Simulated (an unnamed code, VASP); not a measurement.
# Cross-check of Ga2S3 (alpha-Ga2S3 ferroelectric layer, 1 layer) between VASP and the unnamed code, part 2 of 2

One calculation is typed for both programs; each brings its own data sets. How far apart do they land? Of the first pair: The structure shown is the start of the unnamed-code relaxation below; VASP solves that cell, so the two are compared at the walk's first step.

VASP 6.6.1 and the unnamed code.

So far: Starting point; the unnamed code: relaxation, PBE.

## 3. VASP: single point, PBE, start cell, pair 1

Level of this step: PBE; plane waves and PAW (S, Ga_d) (VASP).

The same cell, functional, mesh and smearing now go to VASP, with its own data sets.

Lines of VASP's logs that name or quote its potential files are left out.

INCAR

```
SYSTEM = Ga2S3
PREC = Accurate
ENCUT = 400
EDIFF = 1E-06
NELM = 120
ISMEAR = -1
SIGMA = 0.05
LREAL = .FALSE.
ALGO = Normal
GGA = PE
NBANDS = 28
LORBIT = 11
LWAVE = .FALSE.
LCHARG = .FALSE.
ISIF = 2
LDIPOL = .TRUE.
IDIPOL = 3
DIPOL = 0.5 0.5 0.502
LVHAR = .TRUE.
LASPH = .TRUE.
GGA_COMPAT = .FALSE.
EFERMI = MIDGAP
NELMDL = -8
KPAR = 2
```

POSCAR

```
Ga2S3
1.0
    3.6500000000      0.0000000000      0.0000000000
   -1.8250000000      3.1609930000      0.0000000000
    0.0000000000      0.0000000000     21.2042850000
S Ga
3 2
Direct
    0.0000000000      0.0000000000      0.3537020937
    0.3333332279      0.6666664558      0.5139293780
    0.0000000000      0.0000000000      0.6462979063
    0.3333332279      0.6666664558      0.4068755443
    0.6666666139      0.3333332279      0.5873475573
```

KPOINTS

```
Automatic mesh
0
Gamma
12 12 1
0 0 0
```

The projector-augmented-wave data sets are S and Ga_d (PBE family, release 64).

The run is started by

```sh
$ mpirun -np 2 vasp_std
```

Numbers of over 12 decimals in the logs are rounded to 6 here.

Log:

```text
[banner, memory and clock lines left out]
running    2 mpi-ranks, on    1 nodes
 distrk:  each k-point on    1 cores,    2 groups
 distr:  one band on    1 cores,    1 groups

 POSCAR found type information on POSCAR S Ga
 POSCAR found :  2 types and       5 ions
 LDA part: xc-table for (Slater+PW92), standard interpolation
 POSCAR, INCAR and KPOINTS ok, starting setup
 FFT: planning ... GRIDC
 FFT: planning ... GRID_SOFT
 FFT: planning ... GRID
 WAVECAR not read
 entering main loop
       N       E                     dE             d eps       ncg     rms          rms(c)
DAV:   1     0.318827607055E+03    0.31883E+03   -0.17654E+04  1144   0.135E+03
DAV:   2     0.213837316812E+02   -0.29744E+03   -0.28920E+03  1312   0.324E+02
DAV:   3    -0.198890594762E+02   -0.41273E+02   -0.40815E+02  1332   0.122E+02
DAV:   4    -0.219474103678E+02   -0.20584E+01   -0.20522E+01  1556   0.294E+01
DAV:   5    -0.219852958771E+02   -0.37886E-01   -0.37864E-01  1452   0.384E+00
DAV:   6    -0.219864206044E+02   -0.11247E-02   -0.11246E-02  1596   0.690E-01
DAV:   7    -0.219864540190E+02   -0.33415E-04   -0.33414E-04  1480   0.108E-01
DAV:   8    -0.219864548991E+02   -0.88006E-06   -0.88008E-06  1536   0.170E-02    0.956E+00
DAV:   9    -0.210776288640E+02    0.90883E+00   -0.21792E+00  1680   0.325E+01    0.718E+00
DAV:  10    -0.210623637940E+02    0.15265E-01   -0.11477E+00  1240   0.691E+00    0.205E+00
DAV:  11    -0.210536457873E+02    0.87180E-02   -0.15887E-01  1416   0.459E+00    0.996E-01
DAV:  12    -0.210516757870E+02    0.19700E-02   -0.26537E-02  1520   0.104E+00    0.481E-01
DAV:  13    -0.210516285783E+02    0.47209E-04   -0.40923E-03  1244   0.532E-01    0.205E-01
DAV:  14    -0.210516452329E+02   -0.16655E-04   -0.10616E-03  1316   0.235E-01    0.118E-01
[...]
DAV:  20    -0.210519117372E+02   -0.17770E-04   -0.17386E-06  1040   0.701E-03    0.437E-03
DAV:  21    -0.210519300136E+02   -0.18276E-04   -0.17865E-06   988   0.800E-03    0.441E-03
DAV:  22    -0.210519345718E+02   -0.45581E-05   -0.38293E-07   828   0.376E-03    0.177E-03
DAV:  23    -0.210519451742E+02   -0.10602E-04   -0.41548E-07   868   0.395E-03    0.207E-03
DAV:  24    -0.210519488351E+02   -0.36609E-05   -0.90503E-08   804   0.337E-03    0.159E-03
DAV:  25    -0.210519568563E+02   -0.80212E-05   -0.25758E-07   796   0.181E-03    0.782E-04
DAV:  26    -0.210519584606E+02   -0.16043E-05   -0.48854E-08   812   0.156E-03    0.625E-04
DAV:  27    -0.210519592636E+02   -0.80301E-06   -0.23799E-08   704   0.102E-03
   1 F= -.21051959E+02 E0= -.21051959E+02  d E =-.536380E-07
```

From OUTCAR (step 3):

```text
ion  position               nearest neighbor table
   1  0.000  0.000  0.354-   4 2.39   4 2.39   4 2.39
   2  0.333  0.667  0.514-   4 2.27   5 2.62   5 2.62   5 2.62
   3  0.000  0.000  0.646-   5 2.45   5 2.45   5 2.45
   4  0.333  0.667  0.407-   2 2.27   1 2.39   1 2.39   1 2.39
   5  0.667  0.333  0.587-   3 2.45   3 2.45   3 2.45   2 2.62   2 2.62   2 2.62

  LATTYP: Found a hexagonal cell.
 ALAT       =     3.6500000000
 C/A-ratio  =     5.8093931507

 Subroutine GETGRP returns: Found  6 space group operations
 (whereof  6 operations were pure point group operations)

The static configuration has the point symmetry C_3v.

 Found     19 irreducible k-points:

   k-points           NKPTS =     19   k-points in BZ     NKDIM =     19   number of bands    NBANDS=     28

   dimension x,y,z NGX =    24 NGY =   24 NGZ =  140
   dimension x,y,z NGXF=    48 NGYF=   48 NGZF=  280

   ENCUT  =  400.0 eV  29.40 Ry    5.42 a.u.   5.95  5.95 34.58*2*pi/ulx,y,z

   NELECT =      44.0000    total number of electrons

 k-points in reciprocal lattice and weights: Automatic mesh
   0.00000000  0.00000000  0.00000000       0.007
   0.08333333  0.00000000  0.00000000       0.042
   0.16666667  0.00000000  0.00000000       0.042
   0.25000000  0.00000000  0.00000000       0.042
   0.33333333  0.00000000  0.00000000       0.042
   0.41666667  0.00000000  0.00000000       0.042
   0.50000000  0.00000000  0.00000000       0.021
   0.08333333  0.08333333  0.00000000       0.042
   0.16666667  0.08333333  0.00000000       0.083
[...]
0.33333333  0.25000000  0.00000000       0.083
   0.33333333  0.33333333  0.00000000       0.014

 dipolmoment           0.000000      0.000000      0.097037 electrons x Angstroem

 average (electrostatic) potential at core
       1 -93.6668       2 -92.6614       3 -92.1244       4 -72.5115       5 -71.5218

 E-fermi :  -1.0911

 k-point     1 :       0.0000    0.0000    0.0000
  band No.  band energies     occupation
    ...
     18      -3.1667      2.00000
     19      -2.2380      2.00000
     20      -2.2380      2.00000
     21      -1.9172      2.00000
     22      -1.9172      2.00000
     23      -0.4345      0.00000
     24       0.9215      0.00000
     25       2.5816      0.00000
     26       2.9885      0.00000
     27       3.1465      0.00000
    ...

 k-point     2 :       0.0833    0.0000    0.0000
  band No.  band energies     occupation
    ...
     18      -3.2117      2.00000
     19      -2.6693      2.00000
     20      -2.4261      2.00000
     21      -2.2086      2.00000
     22      -1.8681      2.00000
     23      -0.0908      0.00000
     24       1.2137      0.00000
     25       2.6189      0.00000
     26       3.0099      0.00000
     27       3.2421      0.00000
    ...

 k-point     3 :       0.1667    0.0000    0.0000
  band No.  band energies     occupation
    ...
     18      -3.8008      2.00000
     19      -3.1349      2.00000
     20      -2.7816      2.00000
     21      -2.7014      2.00000
     22      -1.8728      2.00000
     23       0.3635      0.00000
     24       1.3852      0.00000
     25       2.2002      0.00000
     26       3.3271      0.00000
     27       3.5393      0.00000
    ...

  Total       -1.3221977     -1.3221979     -3.8489351     -0.0000000      0.0000000      0.0000000
  in kB       -8.6589841     -8.6589856    -25.2064182     -0.0000000      0.0000000      0.0000000
  external PRESSURE =     -14.1747959 kB  Pullay stress =       0.0000000 kB

  energy-cutoff  :      400.00
  volume of cell :      244.65
      direct lattice vectors                 reciprocal lattice vectors
     3.650000000  0.000000000  0.000000000     0.273972603  0.158178142  0.000000000
    -1.825000000  3.160993000  0.000000000     0.000000000  0.316356284  0.000000000
     0.000000000  0.000000000 21.204285000     0.000000000  0.000000000  0.047160279

 POSITION                                       TOTAL-FORCE (eV/Angst)
 -----------------------------------------------------------------------------------
      0.00000      0.00000      7.50000        -0.000000      0.000000      0.627156
      0.00000      2.10733     10.89751        -0.000000      0.000000     -0.282442
      0.00000      0.00000     13.70429        -0.000000      0.000000     -0.966202
      0.00000      2.10733      8.62751         0.000000     -0.000000     -0.040376
      1.82500      1.05366     12.45428        -0.000000      0.000000      0.661863
 -----------------------------------------------------------------------------------
    total drift:                               -0.000000      0.000672     -0.000556

  FREE ENERGIE OF THE ION-ELECTRON SYSTEM (eV)
  ---------------------------------------------------
  free  energy   TOTEN  =       -21.0519592636 eV

  energy  without entropy=      -21.0519592100  energy(sigma->0) =      -21.05195924

 vacuum level on the upper side and lower side of the slab         4.919         3.397

 total charge
# of ion       s       p       d       tot
------------------------------------------
    1        1.351   2.344   0.000   3.694
    2        1.347   2.362   0.000   3.709
    3        1.359   2.312   0.000   3.672
    4        0.831   0.705  10.034  11.571
    5        0.781   0.609  10.040  11.429
--------------------------------------------------
tot          5.669   8.332  20.074  34.075

[... 3 further parts left out ...]
```

## 4. Comparison

Known differences besides the potentials themselves: the cutoff is 420 eV in the unnamed code and 400 eV in VASP. Total energies have different zeros and are not compared.

Forces (eV/Å; atoms numbered as in POSCAR):

```csv
atom,"unnamed code x, y, z","VASP x, y, z"
S1,"0.000, 0.000, 0.635","0.000, 0.000, 0.627"
S2,"0.000, 0.000, -0.261","0.000, 0.000, -0.282"
S3,"0.000, 0.000, -0.966","0.000, 0.000, -0.966"
Ga4,"0.000, 0.000, -0.055","0.000, 0.000, -0.040"
Ga5,"0.000, 0.000, 0.647","0.000, 0.000, 0.662"
```

The forces differ by 7.9 meV/Å r.m.s., which is 2.3 % of the r.m.s. force of 0.351 eV/Å (both taken over all components). Where the cell holds vacuum, a pressure given here is an average over it and none of the material.

## 5. The unnamed code: relaxation, PBE

This run makes the geometry at which the two programs are then compared.

The structure compared here is the end of the unnamed-code relaxation.

This is the run of step 2 again, met here at its other cell.

## 6. VASP: single point, PBE, cell relaxed in part, pair 2

The same cell, functional, mesh and smearing now go to VASP, with its own data sets.

INCAR: that of step 3 with these lines changed.

```diff
@@ -2,3 +2,3 @@
 PREC = Accurate
-ENCUT = 400
+ENCUT = 500
 EDIFF = 1E-06
```

POSCAR

```
Ga2S3
1.0
    3.6444166932      0.0000000000      0.0000000000
   -1.8222083466      3.1561574383      0.0000000000
    0.0000000000      0.0000000000     21.2042854860
S Ga
3 2
Direct
    0.0000000000      0.0000000000      0.3592873324
    0.3333333333      0.6666666667      0.5134860488
    0.0000000000      0.0000000000      0.6400491724
    0.3333333333      0.6666666667      0.4089600664
    0.6666666667      0.3333333333      0.5863698120
```

KPOINTS is that of step 3.

The run is started by

```sh
$ mpirun -np 2 vasp_std
```

Log:

```text
[... set-up lines as in an earlier step ...]
 entering main loop
       N       E                     dE             d eps       ncg     rms          rms(c)
DAV:   1     0.351012246421E+03    0.35101E+03   -0.19419E+04  1144   0.155E+03
DAV:   2     0.277172518506E+02   -0.32329E+03   -0.31305E+03  1304   0.351E+02
DAV:   3    -0.194346940162E+02   -0.47152E+02   -0.46466E+02  1328   0.133E+02
DAV:   4    -0.220461738113E+02   -0.26115E+01   -0.26040E+01  1604   0.336E+01
[...]
DAV:  25    -0.211535103114E+02   -0.27793E-05   -0.48839E-08   772   0.120E-03    0.539E-04
DAV:  26    -0.211535126505E+02   -0.23391E-05   -0.87630E-08   776   0.978E-04    0.459E-04
DAV:  27    -0.211535127982E+02   -0.14770E-06   -0.90222E-09   704   0.621E-04
   1 F= -.21153513E+02 E0= -.21153513E+02  d E =-.550045E-08
```

OUTCAR, selected parts (step 6):

```text
  Total       -0.0218246     -0.0218246     -0.0324284      0.0000000     -0.0000000      0.0000000
  in kB       -0.1433664     -0.1433664     -0.2130228      0.0000000     -0.0000000      0.0000000
  external PRESSURE =      -0.1665852 kB  Pullay stress =       0.0000000 kB

 POSITION                                       TOTAL-FORCE (eV/Angst)
 -----------------------------------------------------------------------------------
      0.00000      0.00000      7.61843        -0.000000      0.000000     -0.000494
     -0.00000      2.10410     10.88810        -0.000000      0.000000     -0.036183
      0.00000      0.00000     13.57179        -0.000000      0.000000      0.000352
     -0.00000      2.10410      8.67171         0.000000     -0.000000      0.015704
      1.82221      1.05205     12.43355         0.000000      0.000000      0.020621
 -----------------------------------------------------------------------------------
    total drift:                               -0.000000      0.000001     -0.000464

  FREE ENERGIE OF THE ION-ELECTRON SYSTEM (eV)
  ---------------------------------------------------
  free  energy   TOTEN  =       -21.1535127982 eV

  energy  without entropy=      -21.1535127927  energy(sigma->0) =      -21.15351280

[... 1 part as in an earlier step ...]

[... 2 further parts left out ...]
[key lines of the parts left out:]
E-fermi :  -1.0691
```

## 7. Comparison

What differs besides the data sets and the points named for the pairs above, as far as they apply: the cutoff is 420 eV in the unnamed code and 500 eV in VASP; the unnamed code's pressure holds a Pulay correction, VASP's none. Total energies have different zeros and are not compared.

The two programs side by side:

```csv
quantity,unnamed code,VASP,difference
pressure (GPa),0.00,-0.02,+0.02
gap on the k mesh (eV),1.652,1.660,-0.008
```

The largest component of a force difference here is 31 meV/Å. A gap on the mesh is an upper bound, since the band edges may lie between its points. Where the cell holds vacuum, a pressure given here is an average over it and none of the material.

## 8. Summary of results

```yaml
r_m_s_force_difference_single_point_pbe_start_cell_pair_1: 2.3 % of the r.m.s. force
difference_in_gap_on_the_k_mesh_single_point_pbe_cell_relaxed_in_part_pair_2: -0.0082 eV
r_m_s_force_difference_single_point_pbe_cell_relaxed_in_part_pair_2: 11 meV/Å
```

In words: The r.m.s. force difference is 11 meV/Å (single point, PBE, cell relaxed in part, pair 2), within the 12 meV/Å picked in this series as the mark of a large difference. Such differences can come from data sets, numerical settings and the points named under the comparisons, not from the functional's error against experiment.

[Lines on the potential files, build, host, timing and source positions are cut from VASP's logs without a mark.]

[Logs are printed without paths, hosts, clocks, repeated set-up lines and the standing remarks that a program may print on its own settings, such as how far it seeks lower states.]

[Hosts, paths, dates, database ids (printed as entryN), source tags and the programs' standing remarks are cut or masked in the printed files.]

[VASP runs that did not converge can be left out without a line of their own.]
